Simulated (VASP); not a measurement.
# Be3Ag in VASP: a series of runs, part 2 of 2

VASP 6.6.1. Earlier steps stand in the parts before.

## Step 4: Single point, PBE

Contents of INCAR:

```
ALGO = Normal
EDIFF = 1E-7
ENCUT = 520
GGA = PE
ISIF = 2
ISMEAR = -1
ISYM = 0
LASPH = T
LCHARG = F
LREAL = Auto
LWAVE = F
NBANDS = 58
NELM = 80
PREC = Accurate
SIGMA = 0.05
```

Contents of KPOINTS:

```
Automatic mesh
0
Gamma
  1 1 1
  0.25 0.25 0.25
```

Contents of POSCAR:

```
Be3Ag
1.0
    5.9946500000      0.0085350000     -0.1640780000
    0.0085350000      5.8394660000      0.0032650000
   -0.1640780000      0.0032650000      6.0504030000
Be Ag
15 5
Direct
    0.6108641884      0.6005337758      0.8274757287
    0.6567643270      0.2575807166      0.7291515253
    0.4322453377      0.8510607403      0.5300242376
    0.4133109492      0.6438248135      0.2190758444
    0.7029646926      0.3540176066      0.0662845390
    0.1043423621      0.3501206357      0.2762297226
    0.9887337458      0.3980658131      0.6684152726
    0.3417602157      0.4757256702      0.5654517705
    0.5822043477      0.9826606014      1.0115512203
    0.9556413784      0.1310337322      0.9554599753
    0.2063878081      0.9752765832      0.1957219082
    0.1519644730      0.1023097887      0.5440890442
    0.7053029893      0.5241862723      0.4435908213
    0.1104076353      0.7270116147      0.4370797732
    0.8471772600      0.1060938859      0.3291585294
    0.3201702526      0.2918262624      0.9056079540
    0.8235776060      0.8789152207      0.6705105938
    0.2320128030      0.7617960215      0.8566016070
    0.8574548330      0.7132095186      0.1249275205
    0.4747372829      0.1864272286      0.3518083438
```

Launch:

```bash
cat potpaw_PBE.64/Be/POTCAR potpaw_PBE.64/Ag/POTCAR > POTCAR
mpirun -np 1 vasp_std > vasp.out
```

Wall time 26 s (1 thread of AMD EPYC 9R45 (Zen 5), shared host); peak memory 0.28 GiB.

It converged, with:

```yaml
Free_energy: -66.9289 eV
Pressure: 3.0 GPa
Largest_force: 1.509 eV/Å
Band_gap_on_the_k_mesh: zero (an odd number of electrons rules out a gap without spin polarisation)
```

Forces on the atoms (eV/Å):
```
Be  -0.592  0.369 -0.486
Be   0.516 -0.542 -0.759
Be   0.323 -0.511  0.245
Be   0.262 -0.354 -0.223
Be  -0.092 -0.665  1.219
Be  -0.631  0.510 -0.255
Be  -0.721  0.461 -0.177
Be   0.365  0.337 -0.127
Be  -0.219  0.145 -0.590
Be  -0.327 -0.020  0.190
Be  -0.561 -0.255 -0.144
Be   0.083 -0.567  0.823
Be   0.308  0.036  0.305
Be  -0.665 -0.174  0.380
Be   0.521 -0.267 -0.022
Ag  -0.327  0.001  0.572
Ag  -0.069  0.192 -0.636
Ag   0.286  0.174 -0.239
Ag   0.613  0.045  0.419
Ag   0.926  1.084 -0.495
```

Stress tensor (GPa, compression positive):
```
 5.08 -3.71  0.02
-3.71  4.84 -3.05
 0.02 -3.05 -0.97
```

Levels at points of the mesh, in eV from the Fermi level:
```csv
k point,band 40,band 41,band 42,band 43,band 44,band 45,band 46,band 47
"(0.25, 0.25, 0.25)",-1.72,-1.31,-0.74,0.00,0.64,1.07,1.76,2.21
```

Caveat: the k points lie up to 1.08 Å⁻¹ apart, too coarse for converged energies and pressures of a metal; the atoms stand as in a frame of molecular dynamics.

## Step 5: Single point, PBE

Contents of INCAR:

```
SYSTEM = Be3Ag
ALGO     = Normal         ! electronic algorithm
EDIFF    = 1E-6           ! SCF threshold, eV
ENCUT    = 520            ! plane-wave cutoff, eV
GGA      = PE             ! functional
ISIF     = 2              ! what is computed and relaxed
ISMEAR   = -1             ! smearing method
ISYM     = 0            
LASPH    = .True.         ! aspherical terms in the spheres
LCHARG   = .False.        ! write CHGCAR
LREAL    = Auto         
LWAVE    = .False.        ! write WAVECAR
NBANDS   = 58             ! bands
NELM     = 80             ! most SCF steps
PREC     = Accurate       ! precision mode
SIGMA    = 0.05           ! smearing width, eV
```

KPOINTS is that of step 4.

Contents of POSCAR:

```
Be3Ag
1.0
    5.9946500000      0.0085350000     -0.1640780000
    0.0085350000      5.8394660000      0.0032650000
   -0.1640780000      0.0032650000      6.0504030000
Be Ag
15 5
Direct
    0.6188619048      0.5941744171      0.8326819956
    0.6668724947      0.2281491551      0.7004622995
    0.4436057647      0.8460694118      0.5222851321
    0.4327517714      0.6329698390      0.2056997523
    0.6996684350      0.3458450814      0.1006848657
    0.0503903051      0.3718819365      0.2796307529
    0.9835357163      0.4329981834      0.6840284580
    0.3564558406      0.4865967508      0.5636959758
    0.5879452532      0.9922312187      0.9802210276
    0.9444162824      0.1227986988      0.9554611481
    0.1974420764      0.9930977513      0.2334696444
    0.1552877549      0.1232130317      0.5795741232
    0.7212333029      0.5305243927      0.4423033236
    0.1322660028      0.7285605229      0.4556531509
    0.8561014249      0.0772788091      0.3516679954
    0.3237316459      0.3123055099      0.9254344816
    0.8230282900      0.8660554837      0.6789900052
    0.2391827324      0.7689556225      0.8595290238
    0.8751033010      0.7388597963      0.1394591108
    0.4860433477      0.1994974546      0.3510005302
```

Potentials or basis: VASP PAW PBE potentials, release 64 (Be, Ag).

Launch:

```bash
cat potpaw_PBE.64/Be/POTCAR potpaw_PBE.64/Ag/POTCAR > POTCAR
mpirun -np 1 vasp_std > vasp.out
```

OUTCAR:

```text
SYSTEM = Be3Ag
   EDIFF = 1E-6
   ENCUT = 520
   GGA = PE
   ISIF = 2
   ISMEAR = -1
   ISYM = 0
   LASPH = .True.
   LREAL = Auto
   NELM = 80
   PREC = Accurate

 ion  position               nearest neighbor table
   1  0.619  0.594  0.833-   5 2.21  17 2.24   8 2.29   2 2.31  19 2.49  18 2.51  16 2.51
   2  0.667  0.228  0.700-   9 2.25   7 2.25  10 2.29   1 2.31  17 2.32  20 2.33  16 2.58
   3  0.444  0.846  0.522-  14 2.01   8 2.18   4 2.28  20 2.33  11 2.38  17 2.42  18 2.48
   4  0.433  0.633  0.206-  13 2.26   3 2.28  18 2.47  16 2.59  20 2.69  19 2.78
[... 255 lines left out ...]
  Total        4.2855400      6.7936762      0.0061981     -1.2713190     -6.9507742      0.4939327
  in kB       32.4428053     51.4301378      0.0469213     -9.6242604    -52.6194161      3.7392162
  external PRESSURE =      27.9732881 kB  Pullay stress =       0.0000000 kB

 VOLUME and BASIS-vectors are now :
 -----------------------------------------------------------------------------
  energy-cutoff  :      520.00
  volume of cell :      211.64
      direct lattice vectors                 reciprocal lattice vectors
     5.994650000  0.008535000 -0.164078000     0.166939677 -0.000246531  0.004527291
     0.008535000  5.839466000  0.003265000    -0.000246531  0.171248951 -0.000099097
    -0.164078000  0.003265000  6.050403000     0.004527291 -0.000099097  0.165401074

 POSITION                                       TOTAL-FORCE (eV/Angst)
 -----------------------------------------------------------------------------------
      3.57831      3.47766      4.93846        -0.257241     -0.220740     -0.054346
      3.88468      1.34025      4.12941         0.030965      0.747745      0.526847
      2.58079      4.94609      3.09001         0.546511      0.234484      0.187102
      2.56585      3.70057      1.17563        -0.093190      0.141762      0.294877
      4.18070      2.02585      0.49551         0.559906      0.364042     -0.404889
      0.25937      2.17293      1.68483         0.582322     -0.123126      0.222146
[... 12 lines left out ...]
      5.22936      4.32247      0.70261         0.009606     -1.020499     -0.162680
      2.85777      1.17025      2.04460        -0.355560      0.131711     -0.198585
 -----------------------------------------------------------------------------------
    total drift:                                0.005068     -0.002443      0.000953

  FREE ENERGIE OF THE ION-ELECTRON SYSTEM (eV)
  ---------------------------------------------------
  free  energy   TOTEN  =       -66.9864915455 eV

  energy  without entropy=      -66.9170951088  energy(sigma->0) =      -66.95179333
```

OSZICAR:

```text
N       E                     dE             d eps       ncg     rms          rms(c)
DAV:   1     0.394750217736E+03    0.39475E+03   -0.37520E+04   116   0.133E+03
DAV:   2    -0.577410034476E+02   -0.45249E+03   -0.42992E+03   118   0.286E+02
DAV:   3    -0.802474589542E+02   -0.22506E+02   -0.21775E+02   144   0.659E+01
DAV:   4    -0.807123759096E+02   -0.46492E+00   -0.46308E+00   128   0.101E+01
DAV:   5    -0.807202060723E+02   -0.78302E-02   -0.78233E-02   144   0.126E+00    0.243E+01
DAV:   6    -0.685849143799E+02    0.12135E+02   -0.89388E+01   134   0.671E+01    0.214E+01
DAV:   7    -0.672117124487E+02    0.13732E+01   -0.12104E+01   120   0.237E+01    0.660E+00
DAV:   8    -0.670376126880E+02    0.17410E+00   -0.12635E+00   136   0.642E+00    0.190E+00
DAV:   9    -0.669908461900E+02    0.46766E-01   -0.87722E-02   136   0.228E+00    0.684E-01
DAV:  10    -0.669866636475E+02    0.41825E-02   -0.13446E-02   128   0.680E-01    0.135E-01
DAV:  11    -0.669865172502E+02    0.14640E-03   -0.13179E-03   136   0.185E-01    0.642E-02
DAV:  12    -0.669864909000E+02    0.26350E-04   -0.84272E-05   136   0.557E-02    0.185E-02
DAV:  13    -0.669864915455E+02   -0.64548E-06   -0.84165E-06   136   0.184E-02
   1 F= -.66986492E+02 E0= -.66951793E+02  d E =-.693964E-01
```

Run time: 21 s. Hardware: 1 thread of AMD EPYC 9R45 (Zen 5), shared host; peak memory 0.28 GiB.

Results:

| Property | Result |
| --- | --- |
| Free energy | -66.9865 eV |
| Pressure | 2.8 GPa |
| Largest force | 1.491 eV/Å |
| Band gap on the k mesh | zero (an odd number of electrons rules out a gap without spin polarisation) |

Forces in eV/Å, atoms in the order of the input:
```
Be  -0.257 -0.221 -0.054
Be   0.031  0.748  0.527
Be   0.547  0.234  0.187
Be  -0.093  0.142  0.295
Be   0.560  0.364 -0.405
Be   0.582 -0.123  0.222
Be  -0.119  0.047  0.232
Be   0.112 -0.390  0.325
Be  -0.441 -0.249  0.276
Be   0.429  0.566  0.266
Be  -0.458 -0.229 -0.679
Be   0.258 -0.441  0.237
Be   0.033 -0.177  0.151
Be  -1.467  0.114 -0.239
Be   0.087  0.499 -0.251
Ag  -0.403 -0.532 -0.026
Ag   0.436 -0.138 -0.602
Ag   0.509  0.675 -0.100
Ag   0.010 -1.020 -0.163
Ag  -0.356  0.132 -0.199
```

Stress tensor (GPa, compression positive):
```
 3.24 -0.96  0.37
-0.96  5.14 -5.26
 0.37 -5.26  0.00
```

Levels at points of the mesh, in eV from the Fermi level:
| k point | band 39 | band 40 | band 41 | band 42 | band 43 | band 44 | band 45 | band 46 | band 47 | band 48 |
| --- | --- | --- | --- | --- | --- | --- | --- | --- | --- | --- |
| (0.25, 0.25, 0.25) | -2.14 | -1.91 | -1.65 | -1.02 | 0.00 | 0.47 | 1.05 | 1.53 | 2.04 | 2.46 |

Caveat: the k points lie up to 1.08 Å⁻¹ apart, too coarse for converged energies and pressures of a metal; the atoms stand as in a frame of molecular dynamics.

## Step 6: Single point, PBE

This run uses another cell than the first one, of 10.62 Å³/atom.

Contents of INCAR:

```
SYSTEM = Be3Ag
ALGO = Normal
EDIFF = 1E-6
ENCUT = 520
GGA = PE
ISIF = 2
ISMEAR = 0
ISYM = 0
LASPH = .TRUE.
LCHARG = .FALSE.
LREAL = Auto
LWAVE = .FALSE.
NBANDS = 58
NELM = 60
PREC = Accurate
SIGMA = 0.1
```

Contents of KPOINTS:

```
Automatic mesh
0
Gamma
  2 2 2
  0.5 0.5 0.5
```

Contents of POSCAR:

```
Be3Ag
1.0
    5.8740644417      0.0166371581      0.1389269221
    0.0160891589      6.0929798101      0.0043369842
    0.1419330427      0.0039215805      5.9365603191
Be Ag
15 5
Direct
    0.6104871937      0.5729185683      0.8368132375
    0.7074823106      0.2387947274      0.7219041234
    0.4854379815      0.8297299897      0.4342413173
    0.3914528037      0.6004981435      0.1881769730
    0.7218485793      0.3477818245      0.0848932652
    0.0771114820      0.3677512518      0.2746237082
    0.9783666570      0.4823253909      0.7632196313
    0.3467540807      0.5095076871      0.5763368613
    0.5851911730      0.9869141908      1.0463446755
    0.9598474226      0.1043954428      0.9591141850
    0.2030925635      0.9876431351      0.2078239617
    0.0907466929      0.1603111126      0.5910596661
    0.7491596316      0.4983451780      0.4600267123
    0.1124754022      0.7165837782      0.4426730746
    0.8411395365      0.0849124065      0.3242039198
    0.3206772921      0.2964384493      0.9207725328
    0.8056948328      0.8632425556      0.6719681838
    0.2683212150      0.8180741162      0.8223539544
    0.8773594701      0.7130034214      0.1334134980
    0.4612772742      0.2128919024      0.3819693211
```

Potentials or basis: VASP PAW PBE potentials, release 64 (Be, Ag).

Launch:

```bash
cat potpaw_PBE.64/Be/POTCAR potpaw_PBE.64/Ag/POTCAR > POTCAR
mpirun -np 1 vasp_std > vasp.out
```

OUTCAR:

```text
SYSTEM = Be3Ag
   EDIFF = 1E-6
   ENCUT = 520
   GGA = PE
   ISIF = 2
   ISMEAR = 0
   ISYM = 0
   LASPH = .TRUE.
   LREAL = Auto
   NELM = 60
   PREC = Accurate

 ion  position               nearest neighbor table
   1  0.610  0.573  0.837-   5 2.13   2 2.21   7 2.25   8 2.28  17 2.31  13 2.39  16 2.44  18 2.50
                            19 2.56
   2  0.707  0.239  0.722-   7 2.20   1 2.21  13 2.22  10 2.24   5 2.26  17 2.37  16 2.53  20 2.54

   3  0.485  0.830  0.434-   4 2.12   8 2.26  14 2.30  20 2.36  11 2.38  17 2.42  18 2.58  19 2.93
[... 5 lines left out ...]
   6  0.077  0.368  0.275-  15 2.23  12 2.27  13 2.31  14 2.36   4 2.37  16 2.52  20 2.55  19 2.56

   7  0.978  0.482  0.763-   2 2.20   1 2.25  12 2.29  13 2.30  16 2.52  17 2.59  19 2.65  18 2.70

   8  0.347  0.510  0.576-  14 2.05  20 2.23   3 2.26   1 2.28   4 2.37  18 2.41  16 2.42
   9  0.585  0.987  0.046-  10 2.35   5 2.36  15 2.36  19 2.46  20 2.50  18 2.56  16 2.57  17 2.63

  10  0.960  0.104  0.959-   5 2.14  11 2.22   2 2.24  15 2.25  12 2.31   9 2.35  16 2.43  17 2.46
                            18 2.61  19 2.64
  11  0.203  0.988  0.208-  14 2.21  10 2.22  15 2.28  20 2.33   3 2.38  18 2.52  19 2.60  16 2.61

  12  0.091  0.160  0.591-  15 2.26   6 2.27   7 2.29  10 2.31  20 2.48  17 2.50  16 2.57  18 2.73

  13  0.749  0.498  0.460-   2 2.22   7 2.30   6 2.31   1 2.39  19 2.43  20 2.49  17 2.59
[... 189 lines left out ...]
      5       0.1562      2.00000
      6       0.4930      2.00000
[... 217 lines left out ...]
     53      11.8363      0.00000
     54      12.1422      0.00000
 [bands above 54 left out]

------------------------ aborting loop because EDIFF is reached ----------------------------------------

  FORCE on cell =-STRESS in cart. coord.  units (eV):
  Direction    XX          YY          ZZ          XY          YZ          ZX
  --------------------------------------------------------------------------------------
  -------------------------------------------------------------------------------------
  Total       -0.0373727     -0.1801719      0.0815557      0.0537823     -0.1178368      0.0290788
  in kB       -0.2819755     -1.3593881      0.6153334      0.4057848     -0.8890730      0.2193982
  external PRESSURE =      -0.3420101 kB  Pullay stress =       0.0000000 kB

 VOLUME and BASIS-vectors are now :
 -----------------------------------------------------------------------------
  energy-cutoff  :      520.00
  volume of cell :      212.35
      direct lattice vectors                 reciprocal lattice vectors
     5.874064442  0.016637158  0.138926922     0.170337452 -0.000446896 -0.004072183
     0.016089159  6.092979810  0.004336984    -0.000462549  0.164124598 -0.000097359
     0.141933043  0.003921580  5.936560319    -0.003985886 -0.000109444  0.168543080

 POSITION                                       TOTAL-FORCE (eV/Angst)
 -----------------------------------------------------------------------------------
      3.71403      3.50422      5.05509         0.006031      0.009016     -0.016440
      4.26210      1.46957      4.38495        -0.032408     -0.007141     -0.001094
      2.92648      5.06531      2.64894         0.027653      0.026994      0.029833
      2.33579      3.66607      1.17411        -0.000263     -0.001928     -0.029308
      4.25783      2.13137      0.60577         0.002729     -0.013129      0.014653
      0.49785      2.24306      1.64263        -0.016232     -0.004899     -0.030707
[... 12 lines left out ...]
      5.18407      4.35944      0.91700        -0.008128      0.005330      0.005613
      2.76721      1.30632      2.33259         0.023905     -0.025312      0.002604
 -----------------------------------------------------------------------------------
    total drift:                               -0.000740     -0.007410      0.004554

  FREE ENERGIE OF THE ION-ELECTRON SYSTEM (eV)
  ---------------------------------------------------
  free  energy   TOTEN  =       -67.7948427267 eV

  energy  without entropy=      -67.7805914848  energy(sigma->0) =      -67.78771711
```

stdout:

```text
POSCAR found type information on POSCAR BeAg
 POSCAR found :  2 types and      20 ions
 scaLAPACK will be used
 LDA part: xc-table for (Slater+PW92), standard interpolation
 POSCAR, INCAR and KPOINTS ok, starting setup
 FFT: planning ... GRIDC
 FFT: planning ... GRID_SOFT
 FFT: planning ... GRID
 WAVECAR not read
 entering main loop
```

Wall time 59 s (1 thread of AMD EPYC 9R45 (Zen 5), shared host); peak memory 0.3 GiB.

What came out:

```yaml
Free_energy: -67.7948 eV
Pressure: 0.0 GPa
Largest_force: 0.049 eV/Å
Band_gap_on_the_k_mesh: zero (an odd number of electrons rules out a gap without spin polarisation)
```

Forces in eV/Å, atoms in the order of the input:
```
Be   0.006  0.009 -0.016
Be  -0.032 -0.007 -0.001
Be   0.028  0.027  0.030
Be   0.000 -0.002 -0.029
Be   0.003 -0.013  0.015
Be  -0.016 -0.005 -0.031
Be   0.028 -0.008  0.002
Be   0.001 -0.005 -0.005
Be   0.008  0.002 -0.019
Be  -0.011  0.007  0.014
Be  -0.022  0.003  0.015
Be   0.007  0.003  0.037
Be   0.001  0.006 -0.008
Be  -0.017  0.014 -0.008
Be  -0.009 -0.001  0.006
Ag   0.006 -0.016 -0.009
Ag  -0.002 -0.002 -0.008
Ag   0.005  0.008  0.007
Ag  -0.008  0.005  0.006
Ag   0.024 -0.025  0.003
```

Stress tensor (GPa, compression positive):
```
-0.03  0.04  0.02
 0.04 -0.14 -0.09
 0.02 -0.09  0.06
```

Caveat: the k points lie up to 0.54 Å⁻¹ apart, too coarse for converged energies and pressures of a metal.

## Step 7: Overview

```tsv
cell	k mesh	smearing	gap on the mesh (eV)	pressure (GPa)	largest force (eV/Å)
a = 5.997, b = 5.839, c = 6.053 Å, angles 89.9, 93.1, 89.8°, 20 atoms, atomic positions A	1 × 1 × 1, shifted	fermi-dirac 0.1327 eV	none	6.6	2.34
a = 5.997, b = 5.839, c = 6.053 Å, angles 89.9, 93.1, 89.8°, 20 atoms, atomic positions B	1 × 1 × 1, shifted	fermi-dirac 0.05 eV	none	3.5	1.25
a = 5.997, b = 5.839, c = 6.053 Å, angles 89.9, 93.1, 89.8°, 20 atoms, atomic positions C	1 × 1 × 1, shifted	fermi-dirac 0.05 eV	none	3.0	1.51
a = 5.997, b = 5.839, c = 6.053 Å, angles 89.9, 93.1, 89.8°, 20 atoms, atomic positions D	1 × 1 × 1, shifted	fermi-dirac 0.05 eV	none	2.8	1.49
a = 5.876, b = 6.093, c = 5.938 Å, angles 89.9, 87.3, 89.7°, 20 atoms, atomic positions E	2 × 2 × 2, shifted	gaussian 0.1 eV	none	0.0	0.05
```

Alike in all rows: task single point; level PBE; potentials or basis VASP PAW PBE potentials, release 64 (Be, Ag); no spin polarisation; cutoff (eV) 520.

Caveats: all runs use coarse meshes; the atoms stand as in a frame of molecular dynamics (at least some runs).

Absolute energies hang on the potentials; compare differences alone.
